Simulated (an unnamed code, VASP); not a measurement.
# Cross-check of ZrSe2 between VASP and the unnamed code

One calculation is typed for both programs; each brings its own data sets. How far apart do they land? The cell is taken from a series of runs on this material, whose earlier steps may have relaxed, scaled, displaced or heated it; both programs get it as it stands.

Method: plane waves, with VASP 6.6.1 beside it; LDA, in the unnamed code.

### Step 1. Set-up

The cell holds 3 atoms: 1 Zr and 2 Se. Its edges and angles: a = 3.685 Å, b = 3.685 Å, c = 30.460 Å, α = 90.0°, β = 90.0°, γ = 120.0°. Vacuum lies along c.

### Step 2. VASP: zone-centre phonons, LDA, pair 1

Second derivatives magnify differences that forces hide, and they need a tight electronic threshold.

Lines of VASP's logs that name or quote its potential files are left out.

File INCAR:

```
SYSTEM = ZrSe2
PREC = Accurate
ENCUT = 500
EDIFF = 1E-08
NELM = 120
ISMEAR = 0
SIGMA = 0.01
LREAL = .FALSE.
ALGO = Normal
GGA = PW92
NBANDS = 18
LASPH = .TRUE.
LORBIT = 11
LWAVE = .FALSE.
LCHARG = .FALSE.
ISIF = 2
IBRION = 8
GGA_COMPAT = .FALSE.
EFERMI = MIDGAP
NELMDL = -8
KPAR = 2
```

File POSCAR:

```
ZrSe2
1.0
    3.6853408696      0.0000000000      0.0000000000
   -1.8426704348      3.1915988146      0.0000000000
    0.0000000000      0.0000000000     30.4600000000
Zr Se
1 2
Direct
    0.3333333333      0.6666666667      0.3282994091
    0.6666666666      0.3333333334      0.3825544200
    0.6666666666      0.3333333334      0.2740443982
```

File KPOINTS:

```
Automatic mesh
0
Gamma
9 9 1
0 0 0
```

PAW data sets: Zr_sv and Se (LDA family, release 64).

Started as:

```sh
$ mpirun -np 2 vasp_std
```

Numbers of over 12 decimals in the logs are rounded to 6 here.

The program printed:

```text
[banner, memory and clock lines left out]
running    2 mpi-ranks, on    1 nodes
 distrk:  each k-point on    1 cores,    2 groups
 distr:  one band on    1 cores,    1 groups

 POSCAR found type information on POSCAR ZrSe
 POSCAR found :  2 types and       3 ions
|                                                                             |
|               ----> ADVICE to this user running VASP <----                  |
|                                                                             |
|     You enforced a specific xc type in the INCAR file but a different       |
|     [... a line on the potential file left out ...]
|     I HOPE YOU KNOW WHAT YOU ARE DOING!                                     |
|                                                                             |

 LDA part: xc-table for (Slater(with rela. corr.)+PW92), standard interpolation
 POSCAR, INCAR and KPOINTS ok, starting setup
 FFT: planning ... GRIDC
 FFT: planning ... GRID_SOFT
 FFT: planning ... GRID
 WAVECAR not read
 entering main loop
       N       E                     dE             d eps       ncg     rms          rms(c)
DAV:   1     0.178226857964E+03    0.17823E+03   -0.94782E+03   536   0.929E+02
DAV:   2    -0.889322732311E+00   -0.17912E+03   -0.17526E+03   614   0.214E+02
DAV:   3    -0.219341959472E+02   -0.21045E+02   -0.20997E+02   774   0.695E+01
DAV:   4    -0.226515941939E+02   -0.71740E+00   -0.71586E+00   662   0.111E+01
DAV:   5    -0.226720176961E+02   -0.20424E-01   -0.20392E-01   684   0.174E+00
DAV:   6    -0.226723079351E+02   -0.29024E-03   -0.29012E-03   610   0.224E-01
DAV:   7    -0.226723139931E+02   -0.60580E-05   -0.60575E-05   640   0.315E-02
DAV:   8    -0.226723141610E+02   -0.16789E-06   -0.16774E-06   606   0.508E-03    0.135E+01
DAV:   9    -0.211298068633E+02    0.15425E+01   -0.60097E+00   494   0.129E+01    0.561E+00
DAV:  10    -0.210340925034E+02    0.95714E-01   -0.67122E-01   494   0.445E+00    0.235E+00
DAV:  11    -0.210172620726E+02    0.16830E-01   -0.12018E-01   602   0.181E+00    0.439E-01
DAV:  12    -0.210155493364E+02    0.17127E-02   -0.87543E-03   548   0.672E-01    0.179E-01
DAV:  13    -0.210153933553E+02    0.15598E-03   -0.13547E-03   556   0.250E-01    0.605E-02
DAV:  14    -0.210154444597E+02   -0.51104E-04   -0.10440E-04   530   0.569E-02    0.346E-02
[...]
DAV:  22    -0.210161831745E+02   -0.41400E-05   -0.90763E-08   498   0.120E-03    0.506E-04
DAV:  23    -0.210161870499E+02   -0.38755E-05   -0.12890E-07   454   0.755E-04    0.382E-04
DAV:  24    -0.210161884585E+02   -0.14086E-05   -0.29783E-08   504   0.441E-04    0.312E-04
DAV:  25    -0.210161892365E+02   -0.77802E-06   -0.77577E-09   470   0.287E-04    0.583E-05
DAV:  26    -0.210161895371E+02   -0.30060E-06   -0.20327E-09   464   0.144E-04    0.126E-04
DAV:  27    -0.210161896100E+02   -0.72898E-07    0.89136E-10   358   0.712E-05    0.181E-05
DAV:  28    -0.210161896266E+02   -0.16524E-07    0.11170E-09   314   0.389E-05    0.333E-05
DAV:  29    -0.210161896304E+02   -0.38094E-08    0.11845E-09   254   0.234E-05
   1 F= -.21016190E+02 E0= -.21016190E+02  d E =0.000000E+00
 Linear response reoptimize wavefunctions to high precision
DAV:   1    -0.210161896317E+02   -0.13310E-08    0.11864E-09   362   0.104E-05
DAV:   2    -0.210161896317E+02   -0.30923E-10    0.11814E-09   260   0.368E-06
DAV:   3    -0.210161896317E+02    0.18190E-10    0.11893E-09   252   0.193E-06
 Linear response DOF=           4
 Linear response progress:
  Degree of freedom:   1/  4
       N       E                     dE             d eps       ncg     rms          rms(c)
RMM:   1    -0.693102099437E+00   -0.69310E+00    0.28950E+00  1671   0.137E+01
RMM:   2    -0.643332318102E+00    0.49770E-01   -0.18422E-01  2337   0.259E+00    0.204E-01
RMM:   3    -0.645226175244E+00   -0.18939E-02   -0.35252E-02  2637   0.748E-01    0.855E-02
RMM:   4    -0.647373159131E+00   -0.21470E-02   -0.64492E-03  3407   0.258E-01    0.506E-02
RMM:   5    -0.647707827689E+00   -0.33467E-03   -0.73196E-04  3314   0.909E-02    0.156E-02
RMM:   6    -0.647659726226E+00    0.48101E-04   -0.96014E-05  3425   0.384E-02    0.189E-03
RMM:   7    -0.647633996309E+00    0.25730E-04   -0.38684E-05  3466   0.183E-02    0.158E-03
RMM:   8    -0.647631218755E+00    0.27776E-05   -0.24148E-05  3599   0.101E-02    0.508E-04
RMM:   9    -0.647636968203E+00   -0.57494E-05   -0.22732E-05  3596   0.620E-03    0.228E-04
RMM:  10    -0.647637517974E+00   -0.54977E-06   -0.16972E-05  3768   0.416E-03    0.180E-04
RMM:  11    -0.647637769213E+00   -0.25124E-06   -0.13975E-05  3777   0.300E-03    0.920E-05
RMM:  12    -0.647638376857E+00   -0.60764E-06   -0.11173E-05  3778   0.228E-03    0.889E-05
RMM:  13    -0.647640003610E+00   -0.16268E-05   -0.94840E-06  3598   0.183E-03    0.103E-04
RMM:  14    -0.647642212401E+00   -0.22088E-05   -0.75678E-06  3356   0.162E-03    0.978E-05
 first order change of Fermi-energy  -0.22033E-03
 force on displaced ion       1 direction 1 :  -7.899   0.001   0.000
 Linear response progress:
  Degree of freedom:   2/  4
       N       E                     dE             d eps       ncg     rms          rms(c)
RMM:   1    -0.848250712351E+00   -0.84825E+00    0.36162E+00   492   0.153E+01
RMM:   2    -0.799496758695E+00    0.48754E-01   -0.20625E-01   672   0.250E+00    0.229E-01
RMM:   3    -0.800988812132E+00   -0.14921E-02   -0.39988E-02   764   0.739E-01    0.118E-01
RMM:   4    -0.803839410647E+00   -0.28506E-02   -0.10012E-02   785   0.248E-01    0.770E-02
RMM:   5    -0.804100693615E+00   -0.26128E-03   -0.28532E-04   900   0.519E-02    0.556E-02
RMM:   6    -0.804117204973E+00   -0.16511E-04   -0.94619E-05   808   0.428E-02    0.684E-03
RMM:   7    -0.804123770307E+00   -0.65653E-05   -0.19482E-05   903   0.128E-02    0.314E-03
RMM:   8    -0.804131933874E+00   -0.81636E-05   -0.13734E-05   942   0.805E-03    0.119E-03
RMM:   9    -0.804133149746E+00   -0.12159E-05   -0.88083E-06   904   0.394E-03    0.102E-03
RMM:  10    -0.804129930954E+00    0.32188E-05   -0.12853E-05   872   0.311E-03    0.259E-04
RMM:  11    -0.804125911863E+00    0.40191E-05   -0.19805E-05   867   0.231E-03    0.225E-04
RMM:  12    -0.804126083308E+00   -0.17145E-06   -0.17541E-05   882   0.162E-03    0.602E-05
RMM:  13    -0.804126350329E+00   -0.26702E-06   -0.16270E-05   937   0.123E-03    0.469E-05
RMM:  14    -0.804125628355E+00    0.72197E-06   -0.15004E-05   886   0.106E-03    0.193E-05
[...]
RMM:  24    -0.804124218649E+00    0.98230E-07   -0.70456E-06   819   0.328E-04    0.460E-05
RMM:  25    -0.804124117234E+00    0.10141E-06   -0.65866E-06   888   0.302E-04    0.473E-05
RMM:  26    -0.804124217712E+00   -0.10048E-06   -0.61304E-06   790   0.276E-04    0.585E-05
RMM:  27    -0.804124146709E+00    0.71003E-07   -0.57700E-06   763   0.252E-04    0.607E-05
RMM:  28    -0.804124231718E+00   -0.85010E-07   -0.53859E-06   801   0.233E-04    0.704E-05
RMM:  29    -0.804124219180E+00    0.12538E-07   -0.50511E-06   535   0.211E-04    0.747E-05
RMM:  30    -0.804124180977E+00    0.38204E-07   -0.47384E-06   704   0.195E-04    0.773E-05
RMM:  31    -0.804124199138E+00   -0.18161E-07   -0.44368E-06   430   0.179E-04    0.823E-05
 first order change of Fermi-energy  -0.33827E-04
 force on displaced ion       1 direction 3 :   0.000   0.000 -12.885
 Linear response progress:
  Degree of freedom:   3/  4
       N       E                     dE             d eps       ncg     rms          rms(c)
RMM:   1    -0.851408678036E-01   -0.85141E-01   -0.18908E-02  3773   0.130E+00
RMM:   2    -0.788645684356E-01    0.62763E-02   -0.69982E-03  2829   0.389E-01    0.926E-02
RMM:   3    -0.791654246071E-01   -0.30086E-03   -0.81775E-04  3132   0.130E-01    0.514E-02
RMM:   4    -0.795539328372E-01   -0.38851E-03   -0.27573E-04  3039   0.757E-02    0.985E-03
RMM:   5    -0.795569141730E-01   -0.29813E-05   -0.77776E-05  3460   0.308E-02    0.540E-03
RMM:   6    -0.795588809628E-01   -0.19668E-05   -0.16501E-05  3551   0.130E-02    0.253E-03
RMM:   7    -0.795650535710E-01   -0.61726E-05   -0.11371E-06  3596   0.586E-03    0.150E-03
RMM:   8    -0.795671293570E-01   -0.20758E-05   -0.99318E-07  3639   0.287E-03    0.326E-04
RMM:   9    -0.795675504628E-01   -0.42111E-06    0.52168E-06  3670   0.137E-03    0.203E-04
RMM:  10    -0.795676134999E-01   -0.63037E-07   -0.62698E-07  3777   0.693E-04    0.696E-05
RMM:  11    -0.795676873327E-01   -0.73833E-07    0.19536E-06  3814   0.354E-04    0.535E-05
RMM:  12    -0.795676440774E-01    0.43255E-07   -0.25720E-07  3710   0.191E-04    0.182E-05
RMM:  13    -0.795676413864E-01    0.26910E-08    0.53839E-07  3803   0.103E-04    0.122E-05
RMM:  14    -0.795676617226E-01   -0.20336E-07   -0.68781E-08  3735   0.582E-05    0.543E-06
RMM:  15    -0.795676668592E-01   -0.51366E-08    0.17833E-07  3851   0.318E-05    0.519E-06
RMM:  16    -0.795676620212E-01    0.48380E-08   -0.17871E-08  3683   0.176E-05    0.270E-06
 first order change of Fermi-energy   0.45779E-04
 force on displaced ion       2 direction 1 :  -2.314   0.004   0.005
 Linear response progress:
  Degree of freedom:   4/  4
       N       E                     dE             d eps       ncg     rms          rms(c)
RMM:   1    -0.126166600253E+00   -0.12617E+00   -0.76417E-03  1070   0.130E+00
RMM:   2    -0.119198662248E+00    0.69679E-02   -0.74941E-03   817   0.382E-01    0.171E-01
RMM:   3    -0.119067039346E+00    0.13162E-03   -0.86182E-04   806   0.140E-01    0.117E-01
RMM:   4    -0.119089755352E+00   -0.22716E-04   -0.32460E-04   898   0.724E-02    0.503E-02
RMM:   5    -0.119134954330E+00   -0.45199E-04   -0.77680E-05   903   0.385E-02    0.795E-03
RMM:   6    -0.119108781570E+00    0.26173E-04   -0.22513E-05   965   0.187E-02    0.357E-03
RMM:   7    -0.119107201845E+00    0.15797E-05   -0.53556E-06   998   0.876E-03    0.160E-03
RMM:   8    -0.119109035150E+00   -0.18333E-05   -0.19290E-06   987   0.415E-03    0.587E-04
RMM:   9    -0.119110027178E+00   -0.99203E-06    0.18421E-06  1001   0.192E-03    0.202E-04
RMM:  10    -0.119109953828E+00    0.73350E-07    0.29739E-06  1011   0.932E-04    0.147E-04
RMM:  11    -0.119109980428E+00   -0.26600E-07   -0.22442E-07   936   0.587E-04    0.853E-05
RMM:  12    -0.119110208015E+00   -0.22759E-06   -0.24667E-07   979   0.391E-04    0.480E-05
RMM:  13    -0.119110576714E+00   -0.36870E-06    0.40440E-08   940   0.270E-04    0.355E-05
RMM:  14    -0.119110715850E+00   -0.13914E-06    0.10241E-07   995   0.164E-04    0.294E-05
RMM:  15    -0.119110806795E+00   -0.90945E-07    0.10972E-07   979   0.100E-04    0.101E-05
RMM:  16    -0.119110847216E+00   -0.40420E-07    0.36689E-08   953   0.723E-05    0.812E-06
RMM:  17    -0.119110869979E+00   -0.22764E-07   -0.82128E-09   972   0.425E-05    0.395E-06
RMM:  18    -0.119110889714E+00   -0.19734E-07   -0.78292E-08   981   0.211E-05    0.230E-06
RMM:  19    -0.119110895890E+00   -0.61768E-08    0.21072E-08   879   0.173E-05    0.155E-06
 first order change of Fermi-energy  -0.23755E+00
 force on displaced ion       2 direction 3 :   0.000  -0.000  -9.946
 Linear response finished
```

OUTCAR, selected parts (step 2):

```text
ion  position               nearest neighbor table
   1  0.333  0.667  0.328-   2 2.69   3 2.69   2 2.69   3 2.69   2 2.69   3 2.69
   2  0.667  0.333  0.383-   1 2.69   1 2.69   1 2.69
   3  0.667  0.333  0.274-   1 2.69   1 2.69   1 2.69

  LATTYP: Found a hexagonal cell.
 ALAT       =     3.6853408696
 C/A-ratio  =     8.2651784673

 Subroutine GETGRP returns: Found 12 space group operations
 (whereof  6 operations were pure point group operations)

The static configuration has the point symmetry C_3v.
 The point group associated with its full space group is D_3h.

 Found     12 irreducible k-points:

   k-points           NKPTS =     12   k-points in BZ     NKDIM =     12   number of bands    NBANDS=     18

   dimension x,y,z NGX =    28 NGY =   28 NGZ =  224
   dimension x,y,z NGXF=    56 NGYF=   56 NGZF=  448

   ENCUT  =  500.0 eV  36.75 Ry    6.06 a.u.   6.72  6.72 55.54*2*pi/ulx,y,z

   NELECT =      24.0000    total number of electrons

 k-points in reciprocal lattice and weights: Automatic mesh
   0.00000000  0.00000000  0.00000000       0.012
   0.11111111 -0.00000000  0.00000000       0.074
   0.22222222  0.00000000  0.00000000       0.074
   0.33333333 -0.00000000  0.00000000       0.074
   0.44444444  0.00000000  0.00000000       0.074
   0.11111111  0.11111111  0.00000000       0.074
   0.22222222  0.11111111  0.00000000       0.148
   0.33333333  0.11111111  0.00000000       0.148
   0.44444444  0.11111111  0.00000000       0.074
   0.22222222  0.22222222  0.00000000       0.074
   0.33333333  0.22222222  0.00000000       0.148
   0.33333333  0.33333333  0.00000000       0.025

 average (electrostatic) potential at core
       1 -87.6440       2 -67.4244       3 -67.4244

  Total       -1.3998944     -1.3998944      0.0909026      0.0000000      0.0000000      0.0000000
  in kB       -6.2602260     -6.2602260      0.4065096      0.0000000      0.0000000      0.0000000
  external PRESSURE =      -4.0379808 kB  Pullay stress =       0.0000000 kB

  energy-cutoff  :      500.00
  volume of cell :      358.27
      direct lattice vectors                 reciprocal lattice vectors
     3.685340870  0.000000000  0.000000000     0.271345321  0.156661294  0.000000000
    -1.842670435  3.191598815  0.000000000     0.000000000  0.313322588  0.000000000
     0.000000000  0.000000000 30.460000000     0.000000000  0.000000000  0.032829941

 POSITION                                       TOTAL-FORCE (eV/Angst)
 -----------------------------------------------------------------------------------
     -0.00000      2.12773     10.00000        -0.000000      0.000000     -0.000000
      1.84267      1.06387     11.65261         0.000000      0.000000      0.030169
      1.84267      1.06387      8.34739         0.000000     -0.000000     -0.030169
 -----------------------------------------------------------------------------------
    total drift:                                0.000000     -0.000000     -0.000001

 Eigenvectors and eigenvalues of the dynamical matrix
 ----------------------------------------------------

   1 f  =    7.379166 THz    46.364666 2PiTHz  246.142474 cm-1    30.517764 meV
             X         Y         Z           dx          dy          dz
     -0.000000  2.127733 10.000000    -0.000000    0.000000   -0.796227
      1.842670  1.063866 11.652608     0.000000   -0.000000    0.427798
      1.842670  1.063866  8.347392     0.000000   -0.000000    0.427798

   2 f  =    6.452656 THz    40.543232 2PiTHz  215.237428 cm-1    26.686028 meV
             X         Y         Z           dx          dy          dz
     -0.000000  2.127733 10.000000    -0.000000    0.000000   -0.000000
      1.842670  1.063866 11.652608     0.000000   -0.000000    0.707107
      1.842670  1.063866  8.347392     0.000000   -0.000000   -0.707107

   3 f  =    5.775331 THz    36.287475 2PiTHz  192.644306 cm-1    23.884839 meV
             X         Y         Z           dx          dy          dz
     -0.000000  2.127733 10.000000     0.796521    0.000004   -0.000000
      1.842670  1.063866 11.652608    -0.427524   -0.000002    0.000000
      1.842670  1.063866  8.347392    -0.427524   -0.000002   -0.000000

   4 f  =    5.775331 THz    36.287475 2PiTHz  192.644306 cm-1    23.884839 meV
             X         Y         Z           dx          dy          dz
     -0.000000  2.127733 10.000000    -0.000004    0.796521   -0.000000
      1.842670  1.063866 11.652608     0.000002   -0.427524   -0.000000
      1.842670  1.063866  8.347392     0.000002   -0.427524   -0.000000

   5 f  =    1.459323 THz     9.169196 2PiTHz   48.677771 cm-1     6.035272 meV
             X         Y         Z           dx          dy          dz
     -0.000000  2.127733 10.000000    -0.000000   -0.000000   -0.000000
      1.842670  1.063866 11.652608     0.707107    0.000016   -0.000000
      1.842670  1.063866  8.347392    -0.707107   -0.000016   -0.000000

   6 f  =    1.459323 THz     9.169196 2PiTHz   48.677771 cm-1     6.035272 meV
             X         Y         Z           dx          dy          dz
     -0.000000  2.127733 10.000000     0.000000    0.000000    0.000000
      1.842670  1.063866 11.652608     0.000016   -0.707107    0.000000
      1.842670  1.063866  8.347392    -0.000016    0.707107    0.000000

   7 f/i=    0.000975 THz     0.006129 2PiTHz    0.032537 cm-1     0.004034 meV
             X         Y         Z           dx          dy          dz
     -0.000000  2.127733 10.000000    -0.000000   -0.000000   -0.604998
      1.842670  1.063866 11.652608    -0.000000   -0.000000   -0.563018
      1.842670  1.063866  8.347392    -0.000000   -0.000000   -0.563018

   8 f/i=    0.003571 THz     0.022439 2PiTHz    0.119125 cm-1     0.014770 meV
             X         Y         Z           dx          dy          dz
     -0.000000  2.127733 10.000000     0.541573    0.268799   -0.000000
      1.842670  1.063866 11.652608     0.504503    0.250399   -0.000000
      1.842670  1.063866  8.347392     0.504503    0.250399   -0.000000

   9 f/i=    0.003571 THz     0.022439 2PiTHz    0.119125 cm-1     0.014770 meV
             X         Y         Z           dx          dy          dz
     -0.000000  2.127733 10.000000    -0.268799    0.541573   -0.000000
      1.842670  1.063866 11.652608    -0.250399    0.504503   -0.000000
      1.842670  1.063866  8.347392    -0.250399    0.504503   -0.000000

 ELASTIC MODULI CONTR FROM IONIC RELAXATION (kBar)
 Direction    XX          YY          ZZ          XY          YZ          ZX
 --------------------------------------------------------------------------------
 XX         -45.6079    -14.4481    -99.2888      0.0000     -0.0000     -0.0000
 YY         -14.4481    -45.6079    -99.2888     -0.0000      0.0000      0.0000
 ZZ         -99.2888    -99.2888   -328.3024     -0.0000     -0.0000      0.0000
 XY           0.0000     -0.0000     -0.0000    -15.5799     -0.0000      0.0000
 YZ          -0.0000      0.0000     -0.0000     -0.0000    -19.5651     -0.0000
 ZX          -0.0000      0.0000      0.0000     -0.0000     -0.0000     -7.0154
 --------------------------------------------------------------------------------
```

(Part 1 of 3 ends here.)

[Lines on the potential files, build, host, timing and source positions are cut from VASP's logs without a mark.]

[Logs are printed without paths, hosts, clocks, repeated set-up lines and the standing remarks that a program may print on its own settings, such as how far it seeks lower states.]

[Hosts, paths, dates, database ids (printed as entryN), source tags and the programs' standing remarks are cut or masked in the printed files.]

[VASP runs that did not converge can be left out without a line of their own.]
